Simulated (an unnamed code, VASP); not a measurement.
## SnO2 (rutile SnO2, size series): VASP beside the unnamed code

Aim: how closely do two programs agree when they are given the same cell, functional and k mesh? Of the first pair: The structure shown is the start of the unnamed-code relaxation below; VASP solves that cell, so the two are compared at the walk's first step.

Method: plane waves, with VASP 6.6.1 beside it; RPBE, in the unnamed code.

**1. Set-up**

The cell holds 96 atoms: 32 Sn and 64 O. Cell: a = 9.474 Å, b = 9.474 Å, c = 12.744 Å, α = 90.0°, β = 90.0°, γ = 90.0°. It derives from SnO2 (rutile), repeated 2×2×4. As first built, before any earlier steps moved the atoms or strained the cell (in the runner's words): rutile SnO2 (cell 4.737, 4.737, 3.186, 90, 90, 90), 2 x 2 x 4 conventional cells; ideal positions.

**2. The unnamed code: relaxation, RPBE**

The unnamed code runs on its default PAW (the set named soft_2) files.

The two programs are compared at the cell with which this relaxation starts, whose forces are those of its first step.

The input, input.yaml:

```yaml
crystal:
  lattice:
    - [9.474, 0.0, 0.0]
    - [0.0, 9.474, 0.0]
    - [0.0, 0.0, 12.744]
  atoms:
    - { symbol: Sn, position: [0.0, 0.0, 0.0] }
    - { symbol: Sn, position: [0.25, 0.25, 0.125] }
    - { symbol: O, position: [0.1535, 0.1535, 0.0] }
    - { symbol: O, position: [0.3465, 0.3465, 0.0] }
    - { symbol: O, position: [0.0965, 0.4035, 0.125] }
    - { symbol: O, position: [0.4035, 0.0965, 0.125] }
    - { symbol: Sn, position: [0.0, 0.0, 0.25] }
    - { symbol: Sn, position: [0.25, 0.25, 0.375] }
    - { symbol: O, position: [0.1535, 0.1535, 0.25] }
    - { symbol: O, position: [0.3465, 0.3465, 0.25] }
    - { symbol: O, position: [0.0965, 0.4035, 0.375] }
    - { symbol: O, position: [0.4035, 0.0965, 0.375] }
    - { symbol: Sn, position: [0.0, 0.0, 0.5] }
    - { symbol: Sn, position: [0.25, 0.25, 0.625] }
    - { symbol: O, position: [0.1535, 0.1535, 0.5] }
    - { symbol: O, position: [0.3465, 0.3465, 0.5] }
    - { symbol: O, position: [0.0965, 0.4035, 0.625] }
    - { symbol: O, position: [0.4035, 0.0965, 0.625] }
    - { symbol: Sn, position: [0.0, 0.0, 0.75] }
    - { symbol: Sn, position: [0.25, 0.25, 0.875] }
    - { symbol: O, position: [0.1535, 0.1535, 0.75] }
    - { symbol: O, position: [0.3465, 0.3465, 0.75] }
    - { symbol: O, position: [0.0965, 0.4035, 0.875] }
    - { symbol: O, position: [0.4035, 0.0965, 0.875] }
    - { symbol: Sn, position: [0.0, 0.5, 0.0] }
    - { symbol: Sn, position: [0.25, 0.75, 0.125] }
    - { symbol: O, position: [0.1535, 0.6535, 0.0] }
    - { symbol: O, position: [0.3465, 0.8465, 0.0] }
    - { symbol: O, position: [0.0965, 0.9035, 0.125] }
    - { symbol: O, position: [0.4035, 0.5965, 0.125] }
[... 60 atom lines left out ...]
    - { symbol: Sn, position: [0.5, 0.5, 0.75] }
    - { symbol: Sn, position: [0.75, 0.75, 0.875] }
    - { symbol: O, position: [0.6535, 0.6535, 0.75] }
    - { symbol: O, position: [0.8465, 0.8465, 0.75] }
    - { symbol: O, position: [0.5965, 0.9035, 0.875] }
    - { symbol: O, position: [0.9035, 0.5965, 0.875] }
kpoints:
  mp_grid: { grid: [1, 1, 1] }
hamiltonian:
  xc: rpbe
scf:
  occupations: { method: fixed }
output:
  forces: true
relax:
  f_tol: 0.05
  max_steps: 150
  cell: {}
```

Command:

```bash
$ dft run input.yaml --threads 4 --pin off --max-ram 8192MiB --backend cpu --events-out ev --progress --plain --runs-dir out
```

Numbers of over 12 decimals in the logs are rounded to 6 here.

Output:

```text
Engine: dft, aarch64-unknown-linux-gnu
Pseudopotentials: kind: paw
Pseudopotential: Sn, paw, valence charge 14, recommended cutoff 420 eV (normal), Sn.paw
Pseudopotential: O, paw, valence charge 6, recommended cutoff 420 eV (normal), O.paw
Functional definition: RPBE
  parameter kappa = 0.804
  parameter beta = 0.066725
  exchange = rpbe_x(kappa = kappa, mu = beta*pi^2/3)
  correlation = pbe_c(beta = beta)
Crystal: 96 atoms, lattice volume = 1143.859 Å³
Basis set: ecut = 420 eV, 22419 PW (Γ), exchange–correlation on 128×128×180 points (8 copies of the dense FFT grid, shifted against one another)
Bands: 512, of which v1, the nominal top of the filled ones, is band 416 counted from 1 (415 counted from 0)
Symmetry: 256 space group operations
Space group: P42/mnm (ITA 136), of the structure as read, at distance tolerance 1.0e-4 Å
k-points: 1
Non-local potential: Sn, projectors of the file, l = 0: 2, l = 1: 2, l = 2: 2, l = 3: 2
Non-local potential: O, projectors of the file, l = 0: 2, l = 1: 2, l = 2: 1
PAW form: soft (Blöchl's): semilocal exchange-correlation on the pseudo side does not see the compensation charge
PAW frozen core: Sn, regenerated for the run's functional, and the local potential with it (the file was generated under x = pbe(κ = 0.804, μ = 0.219515), c = pbe(β = 0.066725))
PAW frozen core: O, regenerated for the run's functional, and the local potential with it (the file was generated under x = pbe(κ = 0.804, μ = 0.219515), c = pbe(β = 0.066725))
PAW one-centre angular grid: Sn, 590 points (default); XC on 64 Gauss nodes
PAW one-centre angular grid: O, 110 points (default); XC on 64 Gauss nodes
Initial density: superposition of atomic densities (neutral atoms: chi_scale 0, normalization atom), corrected by the library's trained network
Initial wavefunctions: pseudopotential atomic-orbital guess
Functional: x = rpbe, c = pbe(β = 0.066725)
SCF iter   1: F=—  HF=-229467.113199 eV  |F-HF|=—  |Δ(HF+E_count)|=         —  Δρ=4.76e-3  dr2=1.97e-1  ethr=1.77e-3  ⟨swp⟩=4.0  Hψ=1743  notcnv=0  defer=93
preconditioner: auto → Resta (q_TF=auto, 2.587 Å⁻¹)  ε∞=3.5  [insulator: Δε(μ)=1.403 eV  Ē_g=19.924 eV  n_scr=350 (ndim 8)  ℏωp=31.7 eV  f_vac=0.027  ε∞_Penn≈3.5]
SCF iter   2: F=—  HF=-229467.089889 eV  |F-HF|=—  |Δ(HF+E_count)|=   2.33e-2  Δρ=2.15e-3  dr2=2.74e-2  ethr=2.36e-5  ⟨swp⟩=2.0  Hψ=750  notcnv=0  defer=93
SCF iter   3: F=—  HF=-229467.094496 eV  |F-HF|=—  |Δ(HF+E_count)|=   4.61e-3  Δρ=6.55e-4  dr2=3.75e-3  ethr=3.30e-6  ⟨swp⟩=3.0  Hψ=773  notcnv=0  defer=93
SCF iter   4: F=—  HF=-229467.095939 eV  |F-HF|=—  |Δ(HF+E_count)|=   1.44e-3  Δρ=1.52e-4  dr2=2.20e-4  ethr=4.51e-7  ⟨swp⟩=2.0  Hψ=654  notcnv=0  defer=93
SCF iter   5: F=—  HF=-229467.095934 eV  |F-HF|=—  |Δ(HF+E_count)|=   5.36e-6  Δρ=5.38e-5  dr2=3.70e-5  ethr=2.65e-8  ⟨swp⟩=2.0  Hψ=660  notcnv=0  defer=89
SCF iter   6: F=—  HF=-229467.095990 eV  |F-HF|=—  |Δ(HF+E_count)|=   5.67e-5  Δρ=7.68e-6  dr2=6.31e-7  ethr=4.44e-9  ⟨swp⟩=2.0  Hψ=679  notcnv=0  defer=89
SCF iter   7: F=-229467.095992 eV  HF=-229467.095991 eV  |F-HF|=4.42e-8  |Δ(HF+E_count)|=   1.25e-6  Δρ=1.78e-6  dr2=2.73e-8  ethr=1.20e-11  ⟨swp⟩=5.0  Hψ=1638  notcnv=0
SCF 1 converged in 7 iterations: F = -229467.095992 eV  dr2 = 2.73e-8
  greatest PAW one-centre occupation: 0.996 electrons in one spin orbital (limit 2), on the Sn atom at site 90 (counted from 0), in its partial waves of l = 2
relax step   1: F+E_penalty+E_count = -229467.09599152 eV  Δ(F+E_penalty+E_count) = +0.000e0 eV  max|allowed force component| = 1.911e-1 eV/Å  Δτ_max = 0.0000 Å  P = +15.248 GPa  Ω = 1143.859 Å³  (7 SCF iters, dr2 threshold 1.00e-7 eV, accepted)
Crystal: 96 atoms, lattice volume = 1227.358 Å³
Basis set: ecut = 420 eV, 23983 PW (Γ), exchange–correlation on 128×128×180 points (8 copies of the dense FFT grid, shifted against one another)
Initial density: handed on by an earlier stage of this run
Initial wavefunctions: those handed on with the density
iter 1 solved again at ethr=2.09e-4 eV; its pass at ethr=3.10e-3 eV (dr2=1.74e0 eV) is discarded
SCF iter   1: F=—  HF=-229470.888207 eV  |F-HF|=—  |Δ(HF+E_count)|=         —  Δρ=1.29e-2  dr2=1.68e0  ethr=2.09e-4  ⟨swp⟩=1.0  Hψ=1815  notcnv=0  defer=89
preconditioner: auto → Resta (q_TF=auto, 2.557 Å⁻¹)  ε∞=3.5  [insulator: Δε(μ)=0.568 eV  Ē_g=19.221 eV  n_scr=350 (ndim 8)  ℏωp=30.6 eV  f_vac=0.060  ε∞_Penn≈3.5]
SCF iter   2: F=—  HF=-229470.451598 eV  |F-HF|=—  |Δ(HF+E_count)|=   4.37e-1  Δρ=3.86e-3  dr2=1.56e-1  ethr=2.02e-4  ⟨swp⟩=2.0  Hψ=675  notcnv=0  defer=93
SCF iter   3: F=—  HF=-229470.449201 eV  |F-HF|=—  |Δ(HF+E_count)|=   2.40e-3  Δρ=1.86e-3  dr2=4.75e-2  ethr=1.88e-5  ⟨swp⟩=3.0  Hψ=839  notcnv=0  defer=93
SCF iter   4: F=—  HF=-229470.462293 eV  |F-HF|=—  |Δ(HF+E_count)|=   1.31e-2  Δρ=4.02e-4  dr2=2.38e-3  ethr=5.71e-6  ⟨swp⟩=3.0  Hψ=842  notcnv=0  defer=93
[...]
atom  76  O     -0.00054996    -0.00054996    -0.00000000
  atom  77  O     -0.00054996     0.00054996     0.00000000
  atom  78  O      0.00054996    -0.00054996    -0.00000000
  atom  79  Sn    -0.00000000     0.00000000    -0.00000000
  atom  80  Sn     0.00000000    -0.00000000    -0.00000000
  atom  81  O      0.00054996     0.00054996     0.00000000
  atom  82  O     -0.00054996    -0.00054996    -0.00000000
  atom  83  O     -0.00054996     0.00054996     0.00000000
  atom  84  O      0.00054996    -0.00054996    -0.00000000
  atom  85  Sn    -0.00000000     0.00000000    -0.00000000
  atom  86  Sn     0.00000000    -0.00000000    -0.00000000
  atom  87  O      0.00054996     0.00054996     0.00000000
  atom  88  O     -0.00054996    -0.00054996    -0.00000000
  atom  89  O     -0.00054996     0.00054996     0.00000000
  atom  90  O      0.00054996    -0.00054996    -0.00000000
  atom  91  Sn    -0.00000000     0.00000000     0.00000000
  atom  92  Sn    -0.00000000    -0.00000000     0.00000000
  atom  93  O      0.00054996     0.00054996     0.00000000
  atom  94  O     -0.00054996    -0.00054996    -0.00000000
  atom  95  O     -0.00054996     0.00054996     0.00000000
  atom  96  O      0.00054996    -0.00054996    -0.00000000
  max |Σ_I F_I| component: 1.44e-17 eV/Å
--- Stress (GPa, compression-positive) ---
        0.036838      -0.000000       0.000000
       -0.000000       0.036838       0.000000
        0.000000       0.000000       0.008147
  P = ⅓ Tr σ = 0.0273 GPa (0.273 kbar)
--- Relaxed structure (6 steps of the walk, 5 accepted, 2 SCFs on fresh bases) ---
  F+E_penalty+E_count = -229471.02932471 eV   max|allowed force component| = 5.500e-4 eV/Å   (the final SCF, on the basis selected at the relaxed cell)
  cell:  # Å, volume = 1234.7207 Å³
    - [9.749951, 0, 0]
    - [0, 9.749951, 0]
    - [0, 0, 12.988645]
  atoms:
    - { symbol: Sn, position: [-1.8977924875502719e-19, 0, 0] }
    - { symbol: Sn, position: [0.250000, 0.250000, 0.125] }
    - { symbol: O, position: [0.153536, 0.153536, 0.0] }
    - { symbol: O, position: [0.346464, 0.346464, 0] }
    - { symbol: O, position: [0.096464, 0.403536, 0.125] }
    - { symbol: O, position: [0.403536, 0.096464, 0.125] }
    - { symbol: Sn, position: [-1.8977924875502697e-19, 0, 0.25] }
    - { symbol: Sn, position: [0.250000, 0.250000, 0.375000] }
    - { symbol: O, position: [0.153536, 0.153536, 0.25] }
    - { symbol: O, position: [0.346464, 0.346464, 0.25] }
    - { symbol: O, position: [0.096464, 0.403536, 0.375000] }
    - { symbol: O, position: [0.403536, 0.096464, 0.375000] }
    - { symbol: Sn, position: [-1.897792487550271e-19, 0, 0.5] }
    - { symbol: Sn, position: [0.250000, 0.250000, 0.625] }
    - { symbol: O, position: [0.153536, 0.153536, 0.5] }
    - { symbol: O, position: [0.346464, 0.346464, 0.5] }
    - { symbol: O, position: [0.096464, 0.403536, 0.625] }
    - { symbol: O, position: [0.403536, 0.096464, 0.625] }
    - { symbol: Sn, position: [-1.8977924875502733e-19, 0, 0.750000] }
    - { symbol: Sn, position: [0.250000, 0.250000, 0.875] }
    - { symbol: O, position: [0.153536, 0.153536, 0.750000] }
    - { symbol: O, position: [0.346464, 0.346464, 0.750000] }
    - { symbol: O, position: [0.096464, 0.403536, 0.875] }
    - { symbol: O, position: [0.403536, 0.096464, 0.875] }
    - { symbol: Sn, position: [-1.8977924875502702e-19, 0.500000, 0] }
    - { symbol: Sn, position: [0.250000, 0.75, 0.125] }
    - { symbol: O, position: [0.153536, 0.653536, 0.0] }
    - { symbol: O, position: [0.346464, 0.846464, 0] }
    - { symbol: O, position: [0.096464, 0.903536, 0.125] }
    - { symbol: O, position: [0.403536, 0.596464, 0.125] }
    - { symbol: Sn, position: [-1.8977924875502685e-19, 0.500000, 0.25] }
    - { symbol: Sn, position: [0.250000, 0.75, 0.375000] }
    - { symbol: O, position: [0.153536, 0.653536, 0.25] }
    - { symbol: O, position: [0.346464, 0.846464, 0.25] }
    - { symbol: O, position: [0.096464, 0.903536, 0.375000] }
    - { symbol: O, position: [0.403536, 0.596464, 0.375000] }
    - { symbol: Sn, position: [-1.8977924875502685e-19, 0.500000, 0.5] }
    - { symbol: Sn, position: [0.250000, 0.75, 0.625] }
[...]
- { symbol: Sn, position: [-1.897792487550271e-19, 0.500000, 0.750000] }
    - { symbol: Sn, position: [0.250000, 0.75, 0.875] }
[...]
- { symbol: Sn, position: [0.500000, 0, 0.0] }
    - { symbol: Sn, position: [0.75, 0.250000, 0.125] }
[...]
- { symbol: Sn, position: [0.500000, 0, 0.25] }
    - { symbol: Sn, position: [0.75, 0.250000, 0.375000] }
[...]
- { symbol: Sn, position: [0.500000, 0, 0.5] }
    - { symbol: Sn, position: [0.75, 0.250000, 0.625] }
[...]
- { symbol: Sn, position: [0.500000, 0, 0.750000] }
    - { symbol: Sn, position: [0.75, 0.250000, 0.875] }
[...]
- { symbol: Sn, position: [0.500000, 0.500000, 0.0] }
    - { symbol: Sn, position: [0.75, 0.75, 0.125] }
[...]
- { symbol: Sn, position: [0.500000, 0.500000, 0.25] }
    - { symbol: Sn, position: [0.75, 0.75, 0.375000] }
[...]
- { symbol: Sn, position: [0.500000, 0.500000, 0.5] }
    - { symbol: Sn, position: [0.75, 0.75, 0.625] }
    - { symbol: O, position: [0.653536, 0.653536, 0.5] }
    - { symbol: O, position: [0.846464, 0.846464, 0.5] }
    - { symbol: O, position: [0.596464, 0.903536, 0.625] }
    - { symbol: O, position: [0.903536, 0.596464, 0.625] }
    - { symbol: Sn, position: [0.500000, 0.500000, 0.750000] }
    - { symbol: Sn, position: [0.75, 0.75, 0.875] }
    - { symbol: O, position: [0.653536, 0.653536, 0.750000] }
    - { symbol: O, position: [0.846464, 0.846464, 0.750000] }
    - { symbol: O, position: [0.596464, 0.903536, 0.875] }
    - { symbol: O, position: [0.903536, 0.596464, 0.875] }
```

It took 1.8 min on 4 threads of Arm Neoverse V2, shared host; peak memory 1.8 GiB.

In the SCF lines HF is the Harris–Foulkes energy and dr2 the Hartree energy of the density residual, in eV; the loop may stop once dr2 is under the threshold and the program's other checks hold. Hψ counts applications of the Hamiltonian.

**3. VASP: single point, RPBE, start cell, pair 1**

The same cell, functional and mesh now go to VASP, with its own data sets.

Lines of VASP's logs that name or quote its potential files are left out.

The input, INCAR:

```
SYSTEM = SnO2
PREC = Accurate
ENCUT = 520
EDIFF = 1E-06
NELM = 120
ISMEAR = 0
SIGMA = 0.01
LREAL = Auto
ALGO = Normal
GGA = RP
NBANDS = 488
LORBIT = 11
LWAVE = .FALSE.
LCHARG = .FALSE.
ISIF = 2
LASPH = .TRUE.
GGA_COMPAT = .FALSE.
EFERMI = MIDGAP
NCORE = 2
```

The input, POSCAR:

```
SnO2
1.0
    9.4740000000      0.0000000000      0.0000000000
    0.0000000000      9.4740000000      0.0000000000
    0.0000000000      0.0000000000     12.7440000000
Sn O
32 64
Direct
    0.0000000000      0.0000000000      0.0000000000
    0.2500000000      0.2500000000      0.1250000000
    0.0000000000      0.0000000000      0.2500000000
    0.2500000000      0.2500000000      0.3750000000
    0.0000000000      0.0000000000      0.5000000000
    0.2500000000      0.2500000000      0.6250000000
    0.0000000000      0.0000000000      0.7500000000
    0.2500000000      0.2500000000      0.8750000000
    0.0000000000      0.5000000000      0.0000000000
    0.2500000000      0.7500000000      0.1250000000
    0.0000000000      0.5000000000      0.2500000000
    0.2500000000      0.7500000000      0.3750000000
    0.0000000000      0.5000000000      0.5000000000
    0.2500000000      0.7500000000      0.6250000000
    0.0000000000      0.5000000000      0.7500000000
    0.2500000000      0.7500000000      0.8750000000
    0.5000000000      0.0000000000      0.0000000000
    0.7500000000      0.2500000000      0.1250000000
    0.5000000000      0.0000000000      0.2500000000
    0.7500000000      0.2500000000      0.3750000000
    0.5000000000      0.0000000000      0.5000000000
    0.7500000000      0.2500000000      0.6250000000
    0.5000000000      0.0000000000      0.7500000000
    0.7500000000      0.2500000000      0.8750000000
    0.5000000000      0.5000000000      0.0000000000
    0.7500000000      0.7500000000      0.1250000000
    0.5000000000      0.5000000000      0.2500000000
    0.7500000000      0.7500000000      0.3750000000
    0.5000000000      0.5000000000      0.5000000000
    0.7500000000      0.7500000000      0.6250000000
[... 60 atom lines left out ...]
    0.5964956724      0.9035043276      0.6250000000
    0.9035043276      0.5964956724      0.6250000000
    0.6535043276      0.6535043276      0.7500000000
    0.8464956724      0.8464956724      0.7500000000
    0.5964956724      0.9035043276      0.8750000000
    0.9035043276      0.5964956724      0.8750000000
```

The input, KPOINTS:

```
Automatic mesh
0
Gamma
1 1 1
0 0 0
```

The projector-augmented-wave data sets are Sn_d and O (PBE family, release 64).

Command:

```bash
$ mpirun -np 8 vasp_gam
```

Output:

```text
[banner, memory and clock lines left out]
running    8 mpi-ranks, on    1 nodes
[...]
|                                                                             |
|               ----> ADVICE to this user running VASP <----                  |
|                                                                             |
|     You enforced a specific xc type in the INCAR file but a different       |
|     [... a line on the potential file left out ...]
|     I HOPE YOU KNOW WHAT YOU ARE DOING!                                     |
|                                                                             |

 LDA part: xc-table for (Slater+PW92), standard interpolation
 POSCAR, INCAR and KPOINTS ok, starting setup
[...]
entering main loop
       N       E                     dE             d eps       ncg     rms          rms(c)
DAV:   1     0.250746985967E+05    0.25075E+05   -0.31211E+05   992   0.315E+03
DAV:   2     0.612249451045E+04   -0.18952E+05   -0.18183E+05   976   0.956E+02
DAV:   3     0.269713259556E+03   -0.58528E+04   -0.54048E+04  1112   0.391E+02
DAV:   4    -0.603644149204E+03   -0.87336E+03   -0.84793E+03  1120   0.164E+02
[...]
DAV:  16    -0.554978289135E+03   -0.19414E-05   -0.16804E-06   624   0.290E-03    0.241E-03
DAV:  17    -0.554978290804E+03   -0.16690E-05   -0.91899E-07   600   0.313E-03    0.524E-04
DAV:  18    -0.554978290878E+03   -0.74200E-07   -0.38987E-07   584   0.184E-03
   1 F= -.55497829E+03 E0= -.55497829E+03  d E =0.000000E+00
```

OUTCAR, selected parts (step 3):

```text
  FREE ENERGIE OF THE ION-ELECTRON SYSTEM (eV)
  ---------------------------------------------------
  free  energy   TOTEN  =      -554.9782908780 eV

  energy  without entropy=     -554.9782908780  energy(sigma->0) =     -554.97829088
```

The run ends at a pressure of 15.87 GPa, with forces up to 0.29 eV/Å.

**4. Comparison**

Known differences besides the potentials themselves: fixed occupations in the unnamed code, narrow Gaussian smearing in VASP; the cutoff is 420 eV in the unnamed code and 520 eV in VASP (PREC = Accurate, projectors in real space); the unnamed code makes its cores anew for this functional, VASP keeps those of its PBE data sets. Total energies have different zeros and are not compared.

Forces on 7 of the 96 atoms, those with the largest forces and the largest differences (eV/Å; atoms numbered as in POSCAR):

```tsv
atom	unnamed code x, y, z	VASP x, y, z
O58	0.191, 0.191, 0.000	0.207, 0.207, 0.000
O59	0.191, -0.191, 0.000	0.207, -0.207, 0.000
O60	-0.191, 0.191, 0.000	-0.207, 0.207, 0.000
O61	-0.191, -0.191, 0.000	-0.207, -0.207, 0.000
O62	0.191, 0.191, 0.000	0.207, 0.207, 0.000
O63	0.191, -0.191, 0.000	0.207, -0.207, 0.000
O64	-0.191, 0.191, 0.000	-0.207, 0.207, 0.000
```

The forces differ by 11 meV/Å r.m.s., which is 7.8 % of the r.m.s. force of 0.138 eV/Å (both taken over all components).

**5. The unnamed code: relaxation, RPBE**

This run makes the geometry at which the two programs are then compared. The cell compared in this pair holds 1234.72 Å³, against 1143.86 Å³ for the pair before.

The structure compared here is the end of the unnamed-code relaxation.

This is the run of step 2 again, met here at its other cell.

[end of part 1 of 2]

[Lines on the potential files, build, host, timing and source positions are cut from VASP's logs without a mark.]

[Logs are printed without paths, hosts, clocks, repeated set-up lines and the standing remarks that a program may print on its own settings, such as how far it seeks lower states.]

[Hosts, paths, dates, database ids (printed as entryN), source tags and the programs' standing remarks are cut or masked in the printed files.]

[VASP runs that did not converge can be left out without a line of their own.]
